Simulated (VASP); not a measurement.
# Ga2SbAs (P3m1) in VASP: a series of runs

The runs below take Ga2SbAs through single point, with PBE.

All numbers are computed with VASP 6.6.1; they aren't measurements. Logs are shortened: lines on timing, memory, paths and dates and some standing lists are left out, and cuts for length are marked.

## Step 1: The structure

Symmetry: P3m1, No. 156, trigonal system. Conventional cell: a = 4.165 Å, b = 4.165 Å, c = 6.870 Å, α = 90.00°, β = 90.00°, γ = 120.00°. As (site symmetry 3m) is surrounded by 4 Ga at 2.46 to 2.52 Å. Sb (site symmetry 3m) has 4 Ga at 2.60 to 2.66 Å as nearest neighbours. Ga (site symmetry 3m) is surrounded by 1 As at 2.46 Å and 3 Sb at 2.60 Å. Ga (site symmetry 3m) is surrounded by 3 As at 2.52 Å and 1 Sb at 2.66 Å.

The cell was built by a generator and needn't be a form met in nature.

## Step 2: Single point, PBE

File INCAR:

```
  PREC = Accurate
  ENCUT = 520
  EDIFF = 1E-6
  ISMEAR = -1
  SIGMA = 0.02
  LREAL = F
  LASPH = T
  NELM = 80
  ALGO = Normal
  ISIF = 2
  LWAVE = F
  LCHARG = T
  GGA = PE
  LELF = T
  LVHAR = T
  NBANDS = 26
```

File KPOINTS:

```
Automatic mesh
0
Gamma
  6 6 4
```

File POSCAR:

```
Ga2SbAs
1.0
    4.1654452399      0.0000000000      0.0000000000
   -2.0827226200      3.6073813958      0.0000000000
    0.0000000000      0.0000000000      6.8697822356
As Sb Ga
1 1 2
Direct
    0.6666666667      0.3333333333     -0.0006127982
    0.3333333333      0.6666666667      0.4985818672
    0.6666666667      0.3333333333      0.6406815925
    0.3333333333      0.6666666667      0.1113493384
```

Potentials or basis: VASP PAW PBE potentials, release 64 (As, Sb, Ga_d).

Command:

```console
$ cat potpaw_PBE.64/As/POTCAR potpaw_PBE.64/Sb/POTCAR potpaw_PBE.64/Ga_d/POTCAR > POTCAR
$ mpirun -np 1 vasp_std > vasp.out
```

OUTCAR:

```text
PREC = Accurate
   ENCUT = 520
   EDIFF = 1E-6
   ISMEAR = -1
   LREAL = F
   LASPH = T
   NELM = 80
   ISIF = 2
   GGA = PE

 ion  position               nearest neighbor table
   1  0.667  0.333  0.999-   3 2.46   4 2.52   4 2.52   4 2.52
   2  0.333  0.667  0.499-   3 2.60   3 2.60   3 2.60   4 2.66
   3  0.667  0.333  0.641-   1 2.46   2 2.60   2 2.60   2 2.60
   4  0.333  0.667  0.111-   1 2.52   1 2.52   1 2.52   2 2.66

  LATTYP: Found a hexagonal cell.
 ALAT       =     4.1654452399
 C/A-ratio  =     1.6492311962

  Lattice vectors:

 A1 = (   4.1654452399,   0.0000000000,   0.0000000000)
 A2 = (  -2.0827226200,   3.6073813958,   0.0000000000)
 A3 = (   0.0000000000,   0.0000000000,   6.8697822356)

Analysis of symmetry for initial positions (statically):
=====================================================================
 Subroutine PRICEL returns:
 Original cell was already a primitive cell.

 Routine SETGRP: Setting up the symmetry group for a
 hexagonal supercell.

 Subroutine GETGRP returns: Found  6 space group operations
 (whereof  6 operations were pure point group operations)
 out of a pool of 24 trial point group operations.

The static configuration has the point symmetry C_3v.

Analysis of symmetry for dynamics (positions and initial velocities):
=====================================================================
 Subroutine PRICEL returns:
 Original cell was already a primitive cell.

 Routine SETGRP: Setting up the symmetry group for a
 hexagonal supercell.

 Subroutine GETGRP returns: Found  6 space group operations
 (whereof  6 operations were pure point group operations)
 out of a pool of 24 trial point group operations.

The dynamic configuration has the point symmetry C_3v.

 Subroutine INISYM returns: Found  6 space group operations
 (whereof  6 operations are pure point group operations),
 and found     1 'primitive' translations

----------------------------------------------------------------------------------------

                                     Primitive cell

  volume of cell :     103.2277

  direct lattice vectors                    reciprocal lattice vectors
     4.165445240  0.000000000  0.000000000     0.240070375  0.138604696  0.000000000
    -2.082722620  3.607381396  0.000000000     0.000000000  0.277209391  0.000000000
     0.000000000  0.000000000  6.869782236     0.000000000  0.000000000  0.145565022

  length of vectors
     4.165445240  4.165445240  6.869782236     0.277209391  0.277209391  0.145565022

  position of ions in fractional coordinates (direct lattice)
     0.666666667  0.333333333  0.999387202
     0.333333333  0.666666667  0.498581867
     0.666666667  0.333333333  0.640681593
     0.333333333  0.666666667  0.111349338

  ion indices of the primitive-cell ions
   primitive index   ion index
                 1           1
                 2           2
                 3           3
                 4           4

----------------------------------------------------------------------------------------

 KPOINTS: Automatic mesh

Automatic generation of k-mesh.
 Grid dimensions read from file:
 generate k-points for:    6    6    4

 Generating k-lattice:

  Cartesian coordinates                     Fractional coordinates (reciprocal lattice)
     0.040011729  0.023100783  0.000000000     0.166666667  0.000000000  0.000000000
     0.000000000  0.046201565  0.000000000     0.000000000  0.166666667  0.000000000
     0.000000000  0.000000000  0.036391255     0.000000000  0.000000000  0.250000000

  Length of vectors
     0.046201565  0.046201565  0.036391255

  Shift w.r.t. Gamma in fractional coordinates (k-lattice)
     0.000000000  0.000000000  0.000000000

 Subroutine IBZKPT returns following result:
 ===========================================

 Found     24 irreducible k-points:

 Following reciprocal coordinates:
            Coordinates               Weight
  0.000000  0.000000  0.000000      1.000000
  0.166667  0.000000  0.000000      6.000000
  0.333333  0.000000  0.000000      6.000000
  0.500000  0.000000  0.000000      3.000000
  0.166667  0.166667  0.000000      6.000000
  0.333333  0.166667  0.000000     12.000000
[... 16 lines left out ...]
  0.333333  0.166667  0.500000     12.000000
  0.333333  0.333333  0.500000      2.000000
   k-points           NKPTS =     24   k-points in BZ     NKDIM =     24   number of bands    NBANDS=     26
   number of dos      NEDOS =    301   number of ions     NIONS =      4
   total plane-waves  NPLWV =  55296
   dimension x,y,z NGX =    32 NGY =   32 NGZ =   54
   dimension x,y,z NGXF=    64 NGYF=   64 NGZF=  108
   ions per type =               1   1   2
   NGX,Y,Z   is equivalent  to a cutoff of  12.77, 12.77, 13.07 a.u.
   NGXF,Y,Z  is equivalent  to a cutoff of  25.54, 25.54, 26.14 a.u.
 SYSTEM =  unknown system
   PREC   = accura    normal or accurate (medium, high low for compatibility)
   ISTART =      0    job   : 0-new  1-cont  2-samecut
   ICHARG =      2    charge: 1-file 2-atom 10-const
   ISPIN  =      1    spin polarized calculation?
   LNONCOLLINEAR =      F non collinear calculations
   LSORBIT =      F    spin-orbit coupling
   LASPH  =      T    aspherical Exc in radial PAW
   ENCUT  =  520.0 eV  38.22 Ry    6.18 a.u.   7.74  7.74 12.77*2*pi/ulx,y,z
   NELM   =     80;   NELMIN=  2; NELMDL= -5     # of ELM steps
   EDIFF  = 0.1E-05   stopping-criterion for ELM
   LREAL  =      F    real-space projection
   EDIFFG = 0.1E-04   stopping-criterion for IOM
   NSW    =      0    number of steps for IOM
   IBRION =     -1    ionic relax: 0-MD 1-quasi-New 2-CG
   NFREE  =      0    steps in history (QN), initial steepest desc. (CG)
   ISIF   =      2    stress and relaxation
   ISYM   =      2    0-nonsym 1-usesym 2-fastsym
   POTIM  = 0.5000    time-step for ionic-motion
   TEBEG  =    0.0;   TEEND  =   0.0 temperature during run
   PSTRESS=    0.0 pullay stress
   NELECT =      36.0000    total number of electrons
   NUPDOWN=      -1.0000    fix difference up-down
   EMIN   =  10.00;   EMAX   =-10.00  energy-range for DOS
   EFERMI =   0.00;   METHOD = LEGACY
   ISMEAR =    -1;   SIGMA  =   0.02  broadening in eV -4-tet -1-fermi 0-gaus
   EFERMI_NEDOS =   21; number of points for ismear=-14 and -15
   IALGO  =     38    algorithm
   IMIX   =      4    mixing-type and parameters
     AMIX     =   0.40;   BMIX     =  1.00
     AMIX_MAG =   1.60;   BMIX_MAG =  1.00
  volume/ion in A,a.u.               =      25.81       174.15
  Fermi-wavevector in a.u.,A,eV,Ry     =   1.152330  2.177588 18.066690  1.327864
  Thomas-Fermi vector in A             =   2.288982
   LORBIT       =      0    0 simple, 1 ext, 2 COOP (PROOUT), +10 PAW based schemes
   GGA     = PE    functional components
   LHFCALC =     F    Hartree Fock is set to
   AEXX    =    0.0000 exact exchange contribution
   IVDW    =     0    specifies the selected vdW correction
   LEPSILON=     F    determine dielectric tensor
   LRPA    =     F    only Hartree local field effects (RPA)
 non-spin polarized calculation
  energy-cutoff  :      520.00
  volume of cell :      103.23
 maximum number of plane-waves:      2814
 NGX is ok and might be reduce to    32
   NGX = 15   NGY = 15   NGZ = 25

 number of electron      35.9999997 magnetization

 Free energy of the ion-electron system (eV)
  ---------------------------------------------------
  ext. energy  EPLUGINS =         0.00000000
  ---------------------------------------------------
  free energy    TOTEN  =       -15.40988635 eV

  energy without entropy =      -15.40926887  energy(sigma->0) =      -15.40957761

 E-fermi :   4.6573     XC(G=0):  -9.2762

 val. band max:        4.4871759021   @ k =   0.0000   0.0000   0.2500
 cond. band min:       4.6735627826   @ k =   0.0000   0.0000   0.2500
 fundamental gap:      0.1863868805
 Fermi energy:         4.6573464826

 k-point     1 :       0.0000    0.0000    0.0000
  band No.  band energies     occupation
      1     -10.7043      2.00000
      2     -10.6674      2.00000
      3     -10.6674      2.00000
      4     -10.6207      2.00000
      5     -10.6207      2.00000
      6     -10.4650      2.00000
[... 18 lines left out ...]
     25       9.3084      0.00000
     26      10.6864      0.00000

 k-point     2 :       0.1667    0.0000    0.0000
  band No.  band energies     occupation
      1     -10.7078      2.00000
      2     -10.6707      2.00000
      3     -10.6629      2.00000
      4     -10.6228      2.00000
      5     -10.6199      2.00000
      6     -10.4623      2.00000
[... 18 lines left out ...]
     25      10.2724      0.00000
     26      10.4006      0.00000

 k-point     3 :       0.3333    0.0000    0.0000
  band No.  band energies     occupation
      1     -10.7210      2.00000
      2     -10.6707      2.00000
      3     -10.6552      2.00000
      4     -10.6265      2.00000
      5     -10.6168      2.00000
      6     -10.4675      2.00000
[... 18 lines left out ...]
     25      11.1867      0.00000
     26      11.8217      0.00000

 k-point     4 :       0.5000    0.0000    0.0000
  band No.  band energies     occupation
      1     -10.7290      2.00000
      2     -10.6691      2.00000
      3     -10.6522      2.00000
      4     -10.6281      2.00000
      5     -10.6143      2.00000
      6     -10.4733      2.00000
[... 18 lines left out ...]
     25      11.8152      0.00000
     26      12.3566      0.00000
[... 496 lines left out ...]
      1     -10.7157      2.00000
      2     -10.6709      2.00000
      3     -10.6569      2.00000
      4     -10.6252      2.00000
      5     -10.6186      2.00000
      6     -10.4660      2.00000
[... 18 lines left out ...]
     25      10.1877      0.00000
     26      10.3878      0.00000

 k-point    23 :       0.3333    0.1667    0.5000
  band No.  band energies     occupation
      1     -10.7254      2.00000
      2     -10.6693      2.00000
      3     -10.6533      2.00000
      4     -10.6266      2.00000
      5     -10.6168      2.00000
      6     -10.4713      2.00000
[... 18 lines left out ...]
     25      10.8495      0.00000
     26      11.6552      0.00000

 k-point    24 :       0.3333    0.3333    0.5000
  band No.  band energies     occupation
      1     -10.7260      2.00000
      2     -10.6693      2.00000
      3     -10.6537      2.00000
      4     -10.6239      2.00000
      5     -10.6198      2.00000
      6     -10.4709      2.00000
[... 18 lines left out ...]
     25      11.0817      0.00000
     26      11.5110      0.00000

------------------------ aborting loop because EDIFF is reached ----------------------------------------

  FORCE on cell =-STRESS in cart. coord.  units (eV):
  Direction    XX          YY          ZZ          XY          YZ          ZX
  --------------------------------------------------------------------------------------
  -------------------------------------------------------------------------------------
  Total        1.5427291      1.5427291      1.4917490     -0.0000000      0.0000000      0.0000000
  in kB       23.9443905     23.9443905     23.1531395     -0.0000000      0.0000000      0.0000000
  external PRESSURE =      23.6806402 kB  Pullay stress =       0.0000000 kB

 VOLUME and BASIS-vectors are now :
 -----------------------------------------------------------------------------
  energy-cutoff  :      520.00
  volume of cell :      103.23
      direct lattice vectors                 reciprocal lattice vectors
     4.165445240  0.000000000  0.000000000     0.240070375  0.138604696  0.000000000
    -2.082722620  3.607381396  0.000000000     0.000000000  0.277209391  0.000000000
     0.000000000  0.000000000  6.869782236     0.000000000  0.000000000  0.145565022

 POSITION                                       TOTAL-FORCE (eV/Angst)
 -----------------------------------------------------------------------------------
      2.08272      1.20246      6.86557         0.000000     -0.000000      0.066860
     -0.00000      2.40492      3.42515         0.000000      0.000000     -0.057304
      2.08272      1.20246      4.40134        -0.000000     -0.000000      0.019941
     -0.00000      2.40492      0.76495        -0.000000      0.000000     -0.029498
 -----------------------------------------------------------------------------------
    total drift:                                0.000000      0.000000     -0.001117

  FREE ENERGIE OF THE ION-ELECTRON SYSTEM (eV)
  ---------------------------------------------------
  free  energy   TOTEN  =       -15.4098863524 eV

  energy  without entropy=      -15.4092688663  energy(sigma->0) =      -15.40957761
```

Wall time 50 s (1 thread of AMD EPYC 9R45 (Zen 5), shared host); peak memory 0.22 GiB.

Results:

```yaml
Free_energy: -15.4099 eV
Pressure: 2.4 GPa
Largest_force: 0.067 eV/Å
Band_gap_on_the_k_mesh: none (metal or under the smearing width)
```

Forces in eV/Å, atoms in the order of the input:
```
As   0.000  0.000  0.067
Sb   0.000  0.000 -0.057
Ga   0.000  0.000  0.020
Ga   0.000  0.000 -0.029
```

Levels at points of the mesh, in eV from the Fermi level:
```
           k point  band 15  band 16  band 17  band 18  band 19  band 20  band 21  band 22
(0.00, 0.00, 0.00)    -1.61    -0.70    -0.43     0.03     0.03     0.88     2.77     2.77
(0.50, 0.00, 0.00)    -4.18    -2.92    -2.57    -1.30     0.76     1.79     3.33     3.87
(0.00, 0.00, 0.50)    -1.40    -1.40    -0.38    -0.38     0.19     1.60     3.52     3.52
(0.50, 0.00, 0.50)    -2.59    -2.57    -2.20    -1.89     0.61     0.94     2.27     2.51
```

## Step 3: Single point, PBE

File INCAR:

```
SYSTEM = Ga2SbAs
PREC = Accurate
ENCUT = 520
EDIFF = 1E-7
ISMEAR = -1
SIGMA = 0.02
LREAL = .False.
LASPH = .True.
NELM = 80
ALGO = Fast
ISIF = 2
LWAVE = .False.
LCHARG = .True.
GGA = PE
LELF = .True.
LVHAR = .True.
NBANDS = 26
```

File KPOINTS:

```
regular mesh
0
Gamma
  6 6 4
  0 0 0
```

POSCAR is that of step 2.

Potentials or basis: VASP PAW PBE potentials, release 64 (As, Sb, Ga_d).

Command:

```console
$ cat potpaw_PBE.64/As/POTCAR potpaw_PBE.64/Sb/POTCAR potpaw_PBE.64/Ga_d/POTCAR > POTCAR
$ mpirun -np 1 vasp_std > vasp.out
```

It took 61 s on 1 thread of AMD EPYC 9R45 (Zen 5), shared host; peak memory 0.22 GiB.

The run converged. Its results:

```
Free energy            : -15.4099 eV
Pressure               : 2.4 GPa
Largest force          : 0.067 eV/Å
Band gap on the k mesh : none (metal or under the smearing width)
```

Forces in eV/Å, atoms in the order of the input:
```
As   0.000  0.000  0.067
Sb   0.000  0.000 -0.057
Ga   0.000  0.000  0.020
Ga   0.000  0.000 -0.030
```

Stress tensor (GPa, compression positive):
```
2.40 0.00 0.00
0.00 2.40 0.00
0.00 0.00 2.32
```

Levels at points of the mesh, in eV from the Fermi level:
```
           k point  band 16  band 17  band 18  band 19  band 20  band 21
(0.00, 0.00, 0.00)    -0.70    -0.43     0.03     0.03     0.88     2.77
(0.50, 0.00, 0.00)    -2.92    -2.57    -1.30     0.76     1.79     3.33
(0.00, 0.00, 0.50)    -1.40    -0.38    -0.38     0.19     1.60     3.52
(0.50, 0.00, 0.50)    -2.57    -2.20    -1.88     0.61     0.94     2.27
```
